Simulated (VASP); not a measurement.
# Cd3Au (Im-3m) in VASP: single point with PBE

Aim: the single point of Cd3Au with PBE.

Program: VASP 6.6.1. These are calculated values, not measurements. Logs are shortened: lines on timing, memory, paths and dates and some standing lists are left out, and cuts for length are marked.

### Step 1. The cell of the first run

Symmetry: Im-3m, No. 229, cubic system. The conventional cell has a = 5.814 Å, b = 5.814 Å, c = 5.814 Å, α = 90.00°, β = 90.00°, γ = 90.00°. Cd (site symmetry 4/mmm) has 4 Cd at 2.91 Å and 2 Au at 2.91 Å within 3.8 Å. Within 3.8 Å of Au (site symmetry m-3m) lie 6 Cd at 2.91 Å.

### Step 2. Single point, PBE

POSCAR reads:

```
Cd3Au
1.0
   -2.9069628213      2.9069628213      2.9069628213
    2.9069628213     -2.9069628213      2.9069628213
    2.9069628213      2.9069628213     -2.9069628213
Cd Au
3 1
Direct
    0.0000000000      0.5000000000      0.5000000000
    0.5000000000      0.0000000000      0.5000000000
    0.5000000000      0.5000000000      0.0000000000
    0.0000000000      0.0000000000      0.0000000000
```

INCAR.step1 reads:

```
PREC = Accurate
ENCUT = 520
EDIFF = 1E-6
ISMEAR = 0
SIGMA = 0.1
LREAL = F
LASPH = T
NELM = 100
ALGO = Normal
ISIF = 2
LWAVE = F
LCHARG = T
LMAXMIX = 4
GGA = PE
NBANDS = 32
```

KPOINTS.step1 reads:

```
regular mesh
0
Gamma
  12 12 12
```

INCAR.step2 reads:

```
PREC = Accurate
ENCUT = 520
EDIFF = 1E-6
ISMEAR = -5
SIGMA = 0.1
LREAL = F
LASPH = T
NELM = 100
ALGO = Normal
ISIF = 2
LWAVE = F
LCHARG = F
LMAXMIX = 4
GGA = PE
LORBIT = 10
NEDOS = 2001
ICHARG = 11
```

KPOINTS.step2 reads:

```
regular mesh
0
Gamma
  18 18 18
```

Potentials or basis: VASP PAW PBE potentials, release 64 (Cd, Au).

On the command line:

```sh
> cat potpaw_PBE.64/Cd/POTCAR potpaw_PBE.64/Au/POTCAR > POTCAR
> cp INCAR.step1 INCAR
> cp KPOINTS.step1 KPOINTS
> mpirun -np 1 vasp_std > vasp.out
> cp INCAR.step2 INCAR
> cp KPOINTS.step2 KPOINTS
> mpirun -np 1 vasp_std > vasp.out
```

OUTCAR:

```text
PREC = Accurate
   ENCUT = 520
   EDIFF = 1E-6
   ISMEAR = -5
   LREAL = F
   LASPH = T
   NELM = 100
   ISIF = 2
   GGA = PE
   LORBIT = 10
   ICHARG = 11

 ion  position               nearest neighbor table
   1  0.000  0.500  0.500-   2 2.91   3 2.91   4 2.91   4 2.91   3 2.91   2 2.91
   2  0.500  0.000  0.500-   1 2.91   3 2.91   4 2.91   3 2.91   4 2.91   1 2.91
   3  0.500  0.500  0.000-   1 2.91   2 2.91   4 2.91   2 2.91   1 2.91   4 2.91
   4  0.000  0.000  0.000-   1 2.91   2 2.91   3 2.91   1 2.91   2 2.91   3 2.91

  LATTYP: Found a body centered cubic cell.
 ALAT       =     5.8139256426

  Lattice vectors:

 A1 = (  -2.9069628213,   2.9069628213,   2.9069628213)
 A2 = (   2.9069628213,  -2.9069628213,   2.9069628213)
 A3 = (   2.9069628213,   2.9069628213,  -2.9069628213)

Analysis of symmetry for initial positions (statically):
=====================================================================
 Subroutine PRICEL returns:
 Original cell was already a primitive cell.

 Routine SETGRP: Setting up the symmetry group for a
 body centered cubic supercell.

 Subroutine GETGRP returns: Found 48 space group operations
 (whereof 48 operations were pure point group operations)
 out of a pool of 48 trial point group operations.

The static configuration has the point symmetry O_h .

Analysis of symmetry for dynamics (positions and initial velocities):
=====================================================================
 Subroutine PRICEL returns:
 Original cell was already a primitive cell.

 Routine SETGRP: Setting up the symmetry group for a
 body centered cubic supercell.

 Subroutine GETGRP returns: Found 48 space group operations
 (whereof 48 operations were pure point group operations)
 out of a pool of 48 trial point group operations.

The dynamic configuration has the point symmetry O_h .

 Subroutine INISYM returns: Found 48 space group operations
 (whereof 48 operations are pure point group operations),
 and found     1 'primitive' translations

----------------------------------------------------------------------------------------

                                     Primitive cell

  volume of cell :      98.2604

  direct lattice vectors                    reciprocal lattice vectors
    -2.906962821  2.906962821  2.906962821     0.000000000  0.172000824  0.172000824
     2.906962821 -2.906962821  2.906962821     0.172000824  0.000000000  0.172000824
     2.906962821  2.906962821 -2.906962821     0.172000824  0.172000824  0.000000000

  length of vectors
     5.035007302  5.035007302  5.035007302     0.243245898  0.243245898  0.243245898

  position of ions in fractional coordinates (direct lattice)
     0.000000000  0.500000000  0.500000000
     0.500000000  0.000000000  0.500000000
     0.500000000  0.500000000  0.000000000
     0.000000000  0.000000000  0.000000000

  ion indices of the primitive-cell ions
   primitive index   ion index
                 1           1
                 2           2
                 3           3
                 4           4

----------------------------------------------------------------------------------------

 KPOINTS: regular mesh

Automatic generation of k-mesh.
 Grid dimensions read from file:
 generate k-points for:   18   18   18

 Generating k-lattice:

  Cartesian coordinates                     Fractional coordinates (reciprocal lattice)
     0.000000000  0.009555601  0.009555601     0.055555556  0.000000000  0.000000000
     0.009555601  0.000000000  0.009555601     0.000000000  0.055555556  0.000000000
     0.009555601  0.009555601  0.000000000     0.000000000  0.000000000  0.055555556

  Length of vectors
     0.013513661  0.013513661  0.013513661

  Shift w.r.t. Gamma in fractional coordinates (k-lattice)
     0.000000000  0.000000000  0.000000000

 TETIRR: Found   6794 inequivalent tetrahedra from    34992

 Subroutine IBZKPT returns following result:
 ===========================================

 Found    195 irreducible k-points:

 Following reciprocal coordinates:
            Coordinates               Weight
  0.000000  0.000000  0.000000      1.000000
  0.055556  0.000000  0.000000     12.000000
  0.111111  0.000000  0.000000     12.000000
  0.166667  0.000000  0.000000     12.000000
  0.222222  0.000000  0.000000     12.000000
  0.277778  0.000000  0.000000     12.000000
[... 16 lines left out ...]
  0.333333  0.111111 -0.000000     48.000000
  0.388889  0.111111 -0.000000     48.000000
 [... further k-points ...]
   k-points           NKPTS =    195   k-points in BZ     NKDIM =    195   number of bands    NBANDS=     28
   number of dos      NEDOS =   2001   number of ions     NIONS =      4
   total plane-waves  NPLWV =  64000
   dimension x,y,z NGX =    40 NGY =   40 NGZ =   40
   dimension x,y,z NGXF=    80 NGYF=   80 NGZF=   80
   ions per type =               3   1
   NGX,Y,Z   is equivalent  to a cutoff of  13.21, 13.21, 13.21 a.u.
   NGXF,Y,Z  is equivalent  to a cutoff of  26.41, 26.41, 26.41 a.u.
 SYSTEM =  unknown system
   PREC   = accura    normal or accurate (medium, high low for compatibility)
   ISTART =      0    job   : 0-new  1-cont  2-samecut
   ICHARG =     11    charge: 1-file 2-atom 10-const
   ISPIN  =      1    spin polarized calculation?
   LNONCOLLINEAR =      F non collinear calculations
   LSORBIT =      F    spin-orbit coupling
   LASPH  =      T    aspherical Exc in radial PAW
   ENCUT  =  520.0 eV  38.22 Ry    6.18 a.u.   9.36  9.36  9.36*2*pi/ulx,y,z
   NELM   =    100;   NELMIN=  2; NELMDL=  0     # of ELM steps
   EDIFF  = 0.1E-05   stopping-criterion for ELM
   LREAL  =      F    real-space projection
   EDIFFG = 0.1E-04   stopping-criterion for IOM
   NSW    =      0    number of steps for IOM
   IBRION =     -1    ionic relax: 0-MD 1-quasi-New 2-CG
   NFREE  =      0    steps in history (QN), initial steepest desc. (CG)
   ISIF   =      2    stress and relaxation
   ISYM   =      2    0-nonsym 1-usesym 2-fastsym
   POTIM  = 0.5000    time-step for ionic-motion
   TEBEG  =    0.0;   TEEND  =   0.0 temperature during run
   PSTRESS=    0.0 pullay stress
   NELECT =      47.0000    total number of electrons
   NUPDOWN=      -1.0000    fix difference up-down
   EMIN   =  10.00;   EMAX   =-10.00  energy-range for DOS
   EFERMI =   0.00;   METHOD = LEGACY
   ISMEAR =    -5;   SIGMA  =   0.10  broadening in eV -4-tet -1-fermi 0-gaus
   EFERMI_NEDOS =   21; number of points for ismear=-14 and -15
   IALGO  =     38    algorithm
   IMIX   =      4    mixing-type and parameters
     AMIX     =   0.40;   BMIX     =  1.00
     AMIX_MAG =   1.60;   BMIX_MAG =  1.00
  volume/ion in A,a.u.               =      24.57       165.77
  Fermi-wavevector in a.u.,A,eV,Ry     =   1.280309  2.419432 22.302533  1.639190
  Thomas-Fermi vector in A             =   2.412744
   LORBIT       =     10    0 simple, 1 ext, 2 COOP (PROOUT), +10 PAW based schemes
   GGA     = PE    functional components
   LHFCALC =     F    Hartree Fock is set to
   AEXX    =    0.0000 exact exchange contribution
   IVDW    =     0    specifies the selected vdW correction
   LEPSILON=     F    determine dielectric tensor
   LRPA    =     F    only Hartree local field effects (RPA)
 non-spin polarized calculation
 Fermi weights with tetrahedron method with Bloechl corrections
  energy-cutoff  :      520.00
  volume of cell :       98.26
 maximum number of plane-waves:      2670
 NGX is ok and might be reduce to    40

 number of electron      46.9999982 magnetization

 Free energy of the ion-electron system (eV)
  ---------------------------------------------------
  ext. energy  EPLUGINS =         0.00000000
  ---------------------------------------------------
  free energy    TOTEN  =        -5.17534904 eV

  energy without entropy =       -5.17534904  energy(sigma->0) =       -5.17534904

 E-fermi :   2.6659     XC(G=0): -10.3277

 val. band max:        2.7909296488   @ k =   0.2778   0.0000   0.0000
 cond. band min:       2.5054181621   @ k =  -0.4444  -0.4444   0.3333
 fundamental gap:     -0.2855114868
 Fermi energy:         2.6658990322

 k-point     1 :       0.0000    0.0000    0.0000
  band No.  band energies     occupation
      1      -6.8267      2.00000
      2      -6.8267      2.00000
      3      -6.5198      2.00000
      4      -6.5198      2.00000
      5      -6.5198      2.00000
      6      -6.4053      2.00000
[... 20 lines left out ...]
     27       4.7270      0.00000
     28       5.0655      0.00000

 k-point     2 :       0.0556    0.0000    0.0000
  band No.  band energies     occupation
      1      -6.8227      2.00000
      2      -6.8162      2.00000
      3      -6.5149      2.00000
      4      -6.5134      2.00000
      5      -6.5108      2.00000
      6      -6.4002      2.00000
[... 20 lines left out ...]
     27       4.6946      0.00000
     28       5.5663      0.00000

 k-point     3 :       0.1111    0.0000    0.0000
  band No.  band energies     occupation
      1      -6.8114      2.00000
      2      -6.7851      2.00000
      3      -6.5004      2.00000
      4      -6.4943      2.00000
      5      -6.4842      2.00000
      6      -6.3849      2.00000
[... 20 lines left out ...]
     27       4.6169      0.00000
     28       6.1693      0.00000

 k-point     4 :       0.1667    0.0000    0.0000
  band No.  band energies     occupation
      1      -6.7945      2.00000
      2      -6.7337      2.00000
      3      -6.4771      2.00000
      4      -6.4634      2.00000
      5      -6.4414      2.00000
      6      -6.3598      2.00000
[... 20 lines left out ...]
     27       4.8352      0.00000
     28       6.8587      0.00000

 k-point     5 :       0.2222    0.0000    0.0000
  band No.  band energies     occupation
      1      -6.7745      2.00000
      2      -6.6631      2.00000
      3      -6.4466      2.00000
      4      -6.4221      2.00000
      5      -6.3844      2.00000
      6      -6.3256      2.00000
[... 20 lines left out ...]
     27       5.1800      0.00000
     28       7.4292      0.00000

 k-point     6 :       0.2778    0.0000    0.0000
  band No.  band energies     occupation
      1      -6.7540      2.00000
      2      -6.5747      2.00000
      3      -6.4109      2.00000
      4      -6.3724      2.00000
      5      -6.3165      2.00000
      6      -6.2828      2.00000
[... 463 lines left out ...]
      5      -6.3064      2.00000
      6      -6.2643      2.00000
[... 20 lines left out ...]
     27       5.4186      0.00000
     28       7.8334      0.00000

 k-point    22 :       0.2778    0.1111    0.0000
  band No.  band energies     occupation
      1      -6.7062      2.00000
      2      -6.4785      2.00000
      3      -6.3669      2.00000
      4      -6.2881      2.00000
      5      -6.2345      2.00000
      6      -6.2103      2.00000
[... 20 lines left out ...]
     27       5.7808      0.00000
     28       8.5214      0.00000

 k-point    23 :       0.3333    0.1111   -0.0000
  band No.  band energies     occupation
      1      -6.6887      2.00000
      2      -6.3756      2.00000
      3      -6.3297      2.00000
      4      -6.2390      2.00000
      5      -6.1672      2.00000
      6      -6.1445      2.00000
[... 20 lines left out ...]
     27       6.2650      0.00000
     28       8.5281      0.00000

 k-point    24 :       0.3889    0.1111   -0.0000
  band No.  band energies     occupation
      1      -6.6777      2.00000
      2      -6.3016      2.00000
      3      -6.2675      2.00000
      4      -6.2001      2.00000
      5      -6.1192      2.00000
      6      -6.0743      2.00000
[... 20 lines left out ...]
     27       6.7983      0.00000
     28       7.9576      0.00000

 [... further k-points ...]
[... 5 lines left out ...]
  --------------------------------------------------------------------------------------
  -------------------------------------------------------------------------------------
  Total        0.1914553      0.1914553      0.1914553     -0.0000000      0.0000000      0.0000000
  in kB        3.1217596      3.1217596      3.1217596     -0.0000000      0.0000000      0.0000000
  external PRESSURE =       3.1217596 kB  Pullay stress =       0.0000000 kB

 VOLUME and BASIS-vectors are now :
 -----------------------------------------------------------------------------
  energy-cutoff  :      520.00
  volume of cell :       98.26
      direct lattice vectors                 reciprocal lattice vectors
    -2.906962821  2.906962821  2.906962821     0.000000000  0.172000824  0.172000824
     2.906962821 -2.906962821  2.906962821     0.172000824  0.000000000  0.172000824
     2.906962821  2.906962821 -2.906962821     0.172000824  0.172000824  0.000000000

 POSITION                                       TOTAL-FORCE (eV/Angst)
 -----------------------------------------------------------------------------------
      2.90696      0.00000      0.00000        -0.000000     -0.000000     -0.000000
      0.00000      2.90696      0.00000        -0.000000      0.000000     -0.000000
      0.00000      0.00000      2.90696         0.000000      0.000000      0.000000
      0.00000      0.00000      0.00000        -0.000000     -0.000000     -0.000000
 -----------------------------------------------------------------------------------
    total drift:                               -0.000000     -0.000000      0.000000

  FREE ENERGIE OF THE ION-ELECTRON SYSTEM (eV)
  ---------------------------------------------------
  free  energy   TOTEN  =        -5.1753490370 eV

  energy  without entropy=       -5.1753490370  energy(sigma->0) =       -5.17534904

 total charge

# of ion       s       p       d       tot
------------------------------------------
    1        0.584   0.230   9.496  10.309
    2        0.584   0.230   9.496  10.309
    3        0.584   0.230   9.496  10.309
    4        0.667   0.208   8.741   9.616
--------------------------------------------------
tot          2.419   0.897  37.229  40.545
```

Run time: 7.3 min. Hardware: 1 thread of Intel Xeon 6975P-C (Granite Rapids), shared host; peak memory 0.58 GiB.

Results:

```yaml
Valence_electrons_inside_the_program's_atomic_spheres: Cd 10.31; Au 9.62
```

Levels at points of the mesh, in eV from the Fermi level:
```tsv
k point	band 21	band 22	band 23	band 24	band 25	band 26	band 27	band 28
(0.00, 0.00, 0.00)	-3.58	1.35	1.35	1.35	2.06	2.06	2.06	2.40
(0.50, 0.00, 0.00)	-3.56	-3.55	-0.41	0.12	1.13	1.21	5.25	5.25
(0.50, 0.50, 0.50)	-2.42	-1.85	-1.85	-1.85	-1.05	-1.05	5.34	5.34
```

Caveat: spin-orbit coupling is left out, which moves the levels of the heavy elements; tetrahedron occupations give inexact forces and stress in metals.
